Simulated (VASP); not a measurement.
# Mo3Ru (a cell with a defect) in VASP: further runs

One crystal, Mo3Ru (a cell with a defect), is run at these levels: PBE; tasks: single point.

Everything below comes from runs of VASP 6.6.1. Logs are shortened: lines on timing, memory, paths and dates and some standing lists are left out, and cuts for length are marked.

### Step 1. Starting point

The cell holds a defect, 8 atoms: a = 4.897 Å, b = 4.898 Å, c = 4.899 Å, α = 90.02°, β = 90.02°, γ = 90.00°.

The cell was built by a generator and needn't be a form met in nature.

### Step 2. Single point, PBE

Input file INCAR:

```
SYSTEM = Mo3Ru
PREC     = Accurate       ! precision mode
ENCUT    = 520            ! plane-wave cutoff, eV
EDIFF    = 1E-7           ! SCF threshold, eV
ISMEAR   = 1              ! smearing method
SIGMA    = 0.15           ! smearing width, eV
LREAL    = .FALSE.        ! projectors in reciprocal space
LASPH    = .TRUE.         ! aspherical terms in the spheres
NELM     = 60             ! most SCF steps
ALGO     = Normal         ! electronic algorithm
ISIF     = 2              ! what is computed and relaxed
LWAVE    = .FALSE.        ! write WAVECAR
LCHARG   = .FALSE.        ! write CHGCAR
GGA      = PE             ! functional
NBANDS   = 66             ! bands
```

Input file KPOINTS:

```
Automatic mesh
0
G
  3 3 3
  0 0 0
```

Input file POSCAR:

```
Mo3Ru
1.0
    4.8966940000      0.0000070000     -0.0010330000
    0.0000070000      4.8982760000     -0.0010270000
   -0.0010330000     -0.0010270000      4.8989890000
Mo Ru
6 2
Direct
    0.2221122208      0.0118291005      0.4846678754
    0.5485027827      0.8008172576      0.0163511375
    0.7342389084      1.0045002353      0.4591374038
    0.4828824516      0.2746742171      0.0034135427
    0.0401508719      0.4679329793      0.7742583302
    0.0045486129      0.0207881479      0.0322470714
    0.9913180550      0.4897753827      0.2764766426
    0.5309538367      0.4993316854      0.4723732364
```

Potentials or basis: VASP PAW PBE potentials, release 64 (Mo_sv, Ru_pv).

Launch:

```sh
$ cat potpaw_PBE.64/Mo_sv/POTCAR potpaw_PBE.64/Ru_pv/POTCAR > POTCAR
$ mpirun -np 1 vasp_std > vasp.out
```

OUTCAR:

```text
SYSTEM = Mo3Ru
   PREC = Accurate
   ENCUT = 520
   EDIFF = 1E-7
   ISMEAR = 1
   LREAL = .FALSE.
   LASPH = .TRUE.
   NELM = 60
   ISIF = 2
   GGA = PE

 ion  position               nearest neighbor table
   1  0.222  0.012  0.485-   3 2.39   6 2.46   3 2.51   5 2.79   7 2.79   8 2.83   6 2.89   8 2.93
                             4 2.98   7 2.98   2 2.98   4 3.12   5 3.15   2 3.23
   2  0.549  0.801  0.016-   4 2.34   6 2.48   3 2.55   4 2.60   8 2.68   6 2.87   7 2.94   1 2.98
                             3 3.05   8 3.05   5 3.14   5 3.20   1 3.23   7 3.38
   3  0.734  0.005  0.459-   1 2.39   6 2.48   1 2.51   2 2.55   8 2.62   8 2.67   7 2.84   4 2.87
                             7 2.96   2 3.05   6 3.10   5 3.13   4 3.22   5 3.40
   4  0.483  0.275  0.003-   2 2.34   8 2.56   2 2.60   5 2.62   6 2.66   8 2.84   6 2.84   3 2.87
                             7 2.95   1 2.98   7 3.02   5 3.10   1 3.12   3 3.22
   5  0.040  0.468  0.774-   7 2.45   7 2.47   6 2.54   4 2.62   1 2.79   8 2.83   8 2.90   6 2.99
                             4 3.10   3 3.13   2 3.14   1 3.15   2 3.20   3 3.40
   6  0.005  0.021  0.032-   1 2.46   3 2.48   2 2.48   5 2.54   7 2.59   4 2.66   4 2.84   7 2.86
                             2 2.87   1 2.89   5 2.99   3 3.10
   7  0.991  0.490  0.276-   8 2.45   5 2.45   5 2.47   6 2.59   1 2.79   8 2.81   3 2.84   6 2.86
                             2 2.94   4 2.95   3 2.96   1 2.98   4 3.02   2 3.38
   8  0.531  0.499  0.472-   7 2.45   4 2.56   3 2.62   3 2.67   2 2.68   7 2.81   5 2.83   1 2.83
                             4 2.84   5 2.90   1 2.93   2 3.05

  LATTYP: Found a triclinic cell.
 ALAT       =     4.8982761077
 B/A-ratio  =     1.4146129904
 C/A-ratio  =     1.7314643929
 COS(alpha) =     0.0000544868
 COS(beta)  =     0.5773052822
 COS(gamma) =     0.7072035736

  Lattice vectors:

 A1 = (  -0.0000070000,  -4.8982760000,   0.0010270000)
 A2 = (  -0.0010400000,  -4.8993030000,   4.9000160000)
 A3 = (  -4.8956680000,  -4.8972560000,  -4.8969290000)

Analysis of symmetry for initial positions (statically):
=====================================================================
 Subroutine PRICEL returns:
 Original cell was already a primitive cell.

 Routine SETGRP: Setting up the symmetry group for a
 triclinic supercell.

 Subroutine GETGRP returns: Found  1 space group operations
 (whereof  1 operations were pure point group operations)
 out of a pool of  2 trial point group operations.

The static configuration has the point symmetry C_1 .

Analysis of symmetry for dynamics (positions and initial velocities):
=====================================================================
 Subroutine PRICEL returns:
 Original cell was already a primitive cell.

 Routine SETGRP: Setting up the symmetry group for a
 triclinic supercell.

 Subroutine GETGRP returns: Found  1 space group operations
 (whereof  1 operations were pure point group operations)
 out of a pool of  2 trial point group operations.

The dynamic configuration has the point symmetry C_1 .

 Subroutine INISYM returns: Found  1 space group operations
 (whereof  1 operations are pure point group operations),
 and found     1 'primitive' translations

----------------------------------------------------------------------------------------

                                     Primitive cell

  volume of cell :     117.5040

  direct lattice vectors                    reciprocal lattice vectors
     4.896694000  0.000007000 -0.001033000     0.204219427 -0.000000283  0.000043062
     0.000007000  4.898276000 -0.001027000    -0.000000283  0.204153470  0.000042798
    -0.001033000 -0.001027000  4.898989000     0.000043062  0.000042798  0.204123767

  length of vectors
     4.896694109  4.898276108  4.898989217     0.204219432  0.204153475  0.204123776

  position of ions in fractional coordinates (direct lattice)
     0.222112221  0.011829101  0.484667875
     0.548502783  0.800817258  0.016351138
     0.734238908  0.004500235  0.459137404
     0.482882452  0.274674217  0.003413543
     0.040150872  0.467932979  0.774258330
     0.004548613  0.020788148  0.032247071
     0.991318055  0.489775383  0.276476643
     0.530953837  0.499331685  0.472373236

  ion indices of the primitive-cell ions
   primitive index   ion index
                 1           1
                 2           2
                 3           3
                 4           4
                 5           5
                 6           6
                 7           7
                 8           8

----------------------------------------------------------------------------------------

 KPOINTS: Automatic mesh

Automatic generation of k-mesh.
 Grid dimensions read from file:
 generate k-points for:    3    3    3

 Generating k-lattice:

  Cartesian coordinates                     Fractional coordinates (reciprocal lattice)
     0.068073142 -0.000000094  0.000014354     0.333333333 -0.000000000  0.000000000
    -0.000000094  0.068051157  0.000014266    -0.000000000  0.333333333 -0.000000000
     0.000014354  0.000014266  0.068041256     0.000000000  0.000000000  0.333333333

  Length of vectors
     0.068073144  0.068051158  0.068041259

  Shift w.r.t. Gamma in fractional coordinates (k-lattice)
     0.000000000  0.000000000  0.000000000

 Subroutine IBZKPT returns following result:
 ===========================================

 Found     14 irreducible k-points:

 Following reciprocal coordinates:
            Coordinates               Weight
  0.000000  0.000000  0.000000      1.000000
  0.333333  0.000000  0.000000      2.000000
 -0.000000  0.333333  0.000000      2.000000
  0.333333  0.333333  0.000000      2.000000
 -0.333333  0.333333  0.000000      2.000000
  0.000000  0.000000  0.333333      2.000000
  0.333333  0.000000  0.333333      2.000000
 -0.333333  0.000000  0.333333      2.000000
  0.000000  0.333333  0.333333      2.000000
  0.333333  0.333333  0.333333      2.000000
 -0.333333  0.333333  0.333333      2.000000
  0.000000 -0.333333  0.333333      2.000000
  0.333333 -0.333333  0.333333      2.000000
 -0.333333 -0.333333  0.333333      2.000000
   k-points           NKPTS =     14   k-points in BZ     NKDIM =     14   number of bands    NBANDS=     66
   number of dos      NEDOS =    301   number of ions     NIONS =      8
   total plane-waves  NPLWV =  46656
   dimension x,y,z NGX =    36 NGY =   36 NGZ =   36
   dimension x,y,z NGXF=    72 NGYF=   72 NGZF=   72
   ions per type =               6   2
   NGX,Y,Z   is equivalent  to a cutoff of  12.22, 12.22, 12.22 a.u.
   NGXF,Y,Z  is equivalent  to a cutoff of  24.44, 24.44, 24.43 a.u.
 SYSTEM =  Mo3Ru
   PREC   = accura    normal or accurate (medium, high low for compatibility)
   ISTART =      0    job   : 0-new  1-cont  2-samecut
   ICHARG =      2    charge: 1-file 2-atom 10-const
   ISPIN  =      1    spin polarized calculation?
   LNONCOLLINEAR =      F non collinear calculations
   LSORBIT =      F    spin-orbit coupling
   LASPH  =      T    aspherical Exc in radial PAW
   ENCUT  =  520.0 eV  38.22 Ry    6.18 a.u.   9.10  9.11  9.11*2*pi/ulx,y,z
   NELM   =     60;   NELMIN=  2; NELMDL= -5     # of ELM steps
   EDIFF  = 0.1E-06   stopping-criterion for ELM
   LREAL  =      F    real-space projection
   EDIFFG = 0.1E-05   stopping-criterion for IOM
   NSW    =      0    number of steps for IOM
   IBRION =     -1    ionic relax: 0-MD 1-quasi-New 2-CG
   NFREE  =      0    steps in history (QN), initial steepest desc. (CG)
   ISIF   =      2    stress and relaxation
   ISYM   =      2    0-nonsym 1-usesym 2-fastsym
   POTIM  = 0.5000    time-step for ionic-motion
   TEBEG  =    0.0;   TEEND  =   0.0 temperature during run
   PSTRESS=    0.0 pullay stress
   NELECT =     112.0000    total number of electrons
   NUPDOWN=      -1.0000    fix difference up-down
   EMIN   =  10.00;   EMAX   =-10.00  energy-range for DOS
   EFERMI =   0.00;   METHOD = LEGACY
   ISMEAR =     1;   SIGMA  =   0.15  broadening in eV -4-tet -1-fermi 0-gaus
   EFERMI_NEDOS =   21; number of points for ismear=-14 and -15
   IALGO  =     38    algorithm
   IMIX   =      4    mixing-type and parameters
     AMIX     =   0.40;   BMIX     =  1.00
     AMIX_MAG =   1.60;   BMIX_MAG =  1.00
  volume/ion in A,a.u.               =      14.69        99.12
  Fermi-wavevector in a.u.,A,eV,Ry     =   1.611128  3.044590 35.317083  2.595732
  Thomas-Fermi vector in A             =   2.706568
   LORBIT       =      0    0 simple, 1 ext, 2 COOP (PROOUT), +10 PAW based schemes
   GGA     = PE    functional components
   LHFCALC =     F    Hartree Fock is set to
   AEXX    =    0.0000 exact exchange contribution
   IVDW    =     0    specifies the selected vdW correction
   LEPSILON=     F    determine dielectric tensor
   LRPA    =     F    only Hartree local field effects (RPA)
 non-spin polarized calculation
 Methfessel and Paxton  Order N= 1 SIGMA  =   0.15
  energy-cutoff  :      520.00
  volume of cell :      117.50
 maximum number of plane-waves:      3171
   NGX = 19   NGY = 19   NGZ = 19

 number of electron     112.0000006 magnetization

 Free energy of the ion-electron system (eV)
  ---------------------------------------------------
  ext. energy  EPLUGINS =         0.00000000
  ---------------------------------------------------
  free energy    TOTEN  =       -80.70350266 eV

  energy without entropy =      -80.70716699  energy(sigma->0) =      -80.70472411

 E-fermi :  12.9182     XC(G=0): -13.6508

 val. band max:       12.9017804199   @ k =   0.0000   0.0000   0.3333
 cond. band min:      12.9249574633   @ k =   0.0000   0.0000   0.0000
 fundamental gap:      0.0231770434
 Fermi energy:        12.9182202995

 k-point     1 :       0.0000    0.0000    0.0000
  band No.  band energies     occupation
      1     -48.1430      2.00000
      2     -47.9846      2.00000
      3     -47.9260      2.00000
      4     -47.6465      2.00000
      5     -47.5918      2.00000
      6     -47.5003      2.00000
[... 58 lines left out ...]
     65      15.2336     -0.00000
     66      15.3569     -0.00000

 k-point     2 :       0.3333    0.0000    0.0000
  band No.  band energies     occupation
      1     -48.0786      2.00000
      2     -47.9888      2.00000
      3     -47.9081      2.00000
      4     -47.7310      2.00000
      5     -47.5987      2.00000
      6     -47.4937      2.00000
[... 58 lines left out ...]
     65      15.2597     -0.00000
     66      15.5529     -0.00000

 k-point     3 :      -0.0000    0.3333    0.0000
  band No.  band energies     occupation
      1     -48.1181      2.00000
      2     -47.9932      2.00000
      3     -47.8852      2.00000
      4     -47.6685      2.00000
      5     -47.6283      2.00000
      6     -47.5044      2.00000
[... 748 lines left out ...]
     65      15.2223     -0.00000
     66      15.3138     -0.00000

 k-point    14 :      -0.3333   -0.3333    0.3333
  band No.  band energies     occupation
      1     -48.0364      2.00000
      2     -47.9818      2.00000
      3     -47.8877      2.00000
      4     -47.7346      2.00000
      5     -47.6572      2.00000
      6     -47.5105      2.00000
[... 58 lines left out ...]
     65      15.1149     -0.00000
     66      15.3078     -0.00000

------------------------ aborting loop because EDIFF is reached ----------------------------------------

  FORCE on cell =-STRESS in cart. coord.  units (eV):
  Direction    XX          YY          ZZ          XY          YZ          ZX
  --------------------------------------------------------------------------------------
  -------------------------------------------------------------------------------------
  Total       19.8190173     16.1833030     21.9346594      0.0293846      0.0392379     -1.2467803
  in kB      270.2340409    220.6607567    299.0810061      0.4006621      0.5350122    -16.9999590
  external PRESSURE =     263.3252679 kB  Pullay stress =       0.0000000 kB

 VOLUME and BASIS-vectors are now :
 -----------------------------------------------------------------------------
  energy-cutoff  :      520.00
  volume of cell :      117.50
      direct lattice vectors                 reciprocal lattice vectors
     4.896694000  0.000007000 -0.001033000     0.204219427 -0.000000283  0.000043062
     0.000007000  4.898276000 -0.001027000    -0.000000283  0.204153470  0.000042798
    -0.001033000 -0.001027000  4.898989000     0.000043062  0.000042798  0.204123767

 POSITION                                       TOTAL-FORCE (eV/Angst)
 -----------------------------------------------------------------------------------
      1.08711      0.05745      2.37414         2.333175     -1.416159      2.439109
      2.68584      3.92261      0.07872        -2.690064     -2.803360     -2.525954
      3.59487      0.02158      2.24855        -0.533157      0.260403      5.169476
      2.36453      1.34543      0.01594         1.613301      0.996257     -1.403979
      0.19581      2.29127      3.79256        -1.381622      2.931521     -0.604859
      0.02224      0.10179      0.15795         1.179938     -2.295445     -4.224738
      4.85390      2.39878      1.35293         1.683768      1.664623     -1.167184
      2.59943      2.44538      2.31309        -2.205338      0.662159      2.318130
 -----------------------------------------------------------------------------------
    total drift:                               -0.000298     -0.000651      0.000284

  FREE ENERGIE OF THE ION-ELECTRON SYSTEM (eV)
  ---------------------------------------------------
  free  energy   TOTEN  =       -80.7035026640 eV

  energy  without entropy=      -80.7071669893  energy(sigma->0) =      -80.70472411
```

Wall time 65 s (1 thread of AMD EPYC 9R45 (Zen 5), shared host); peak memory 0.21 GiB.

Results:

* Free energy: -80.7035 eV
* Pressure: 26.3 GPa
* Largest force: 5.203 eV/Å
* Band gap on the k mesh: none (metal or under the smearing width)

Forces on the atoms (eV/Å):
```
Mo   2.333 -1.416  2.439
Mo  -2.690 -2.803 -2.526
Mo  -0.533  0.260  5.169
Mo   1.613  0.996 -1.404
Mo  -1.382  2.932 -0.605
Mo   1.180 -2.295 -4.225
Ru   1.684  1.665 -1.167
Ru  -2.205  0.662  2.318
```

Levels at points of the mesh, in eV from the Fermi level:
| k point | band 53 | band 54 | band 55 | band 56 | band 57 | band 58 | band 59 | band 60 |
| --- | --- | --- | --- | --- | --- | --- | --- | --- |
| (0.00, 0.00, 0.00) | -1.10 | -0.86 | -0.54 | 0.01 | 0.09 | 0.31 | 0.50 | 0.89 |

Caveat: the k mesh is coarse (spacing up to 0.43 Å⁻¹), so the values aren't converged; so large a pressure means that the cell lies far from this level's equilibrium, or that cutoff or potentials fall short.

(Part 1 of 2 ends here.)
